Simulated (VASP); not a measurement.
# SnCH₄S: harmonic vibrations of a molecule

SnCH₄S, molecule in box, 7 atoms in the cell. PBE, harmonic vibrations; PAW potentials C, Sn_d, S, H (PBE set).

## Input

INCAR.step1:
```
SYSTEM = SnH4CS
  PREC = Accurate
  ENCUT = 400
  EDIFF = 1E-8
  ISMEAR = 0
  SIGMA = 0.01
  ISYM = 0
  LREAL = .FALSE.
  LASPH = .TRUE.
  NELM = 100
  ALGO = Normal
  LWAVE = .FALSE.
  LCHARG = .FALSE.
  IBRION = 2
  NSW = 60
  ISIF = 2
  EDIFFG = -0.002
  POTIM = 0.5
```

INCAR.step2, as INCAR.step1 but for:
```
- IBRION = 2
- NSW = 60
- ISIF = 2
- EDIFFG = -0.002
- POTIM = 0.5
+ IBRION = 5
+ NFREE = 2
+ POTIM = 0.015
+ NSW = 1
```

KPOINTS:
```
k-points
0
Gamma
  1 1 1
```

POSCAR.step1:
```
SnH4CS
1.0
   13.0000000000      0.0000000000      0.0000000000
    0.0000000000     13.0000000000      0.0000000000
    0.0000000000      0.0000000000     12.0000000000
C Sn S H
1 1 1 4
Direct
    0.4432769200      0.5597153800      0.4455583300
    0.4908384600      0.5042769200      0.6099916700
    0.6193461500      0.3857461500      0.5379166700
    0.4151461500      0.4951769200      0.3956750000
    0.5093538500      0.5933461500      0.4025166700
    0.3826538500      0.6174846200      0.4518666700
    0.6043538500      0.4068307700      0.4294833300
```

Commands (each step's output is kept before the next begins):
```
cat potpaw_PBE.64/C/POTCAR potpaw_PBE.64/Sn_d/POTCAR potpaw_PBE.64/S/POTCAR potpaw_PBE.64/H/POTCAR > POTCAR
cp INCAR.step1 INCAR
cp POSCAR.step1 POSCAR
mpirun -np 8 vasp_gam > vasp.out
cp CONTCAR POSCAR
cp INCAR.step2 INCAR
mpirun -np 8 vasp_gam > vasp.out
```

## Result

- Vibrations (cm⁻¹; a negative value is imaginary): 3066, 3050, 2965, 2619, 1398, 1394, 1136, 679, 576, 566, 454, 325, 313, 144, 54
- Zero-point energy (eV): 1.162
- Translations and rotations, which should read zero (cm⁻¹): -14, -8, -2, 1, 5, 9
- Vibrational entropy at 298 K (meV/K): 0.532
- Displaced cells: 42
- Ionic steps, all stages: 92
- Electronic steps, all stages: 1331

VASP 6.6.1 took 1052 s on 8 cores (Intel Xeon Platinum 8488C (Sapphire Rapids)), a shared host.
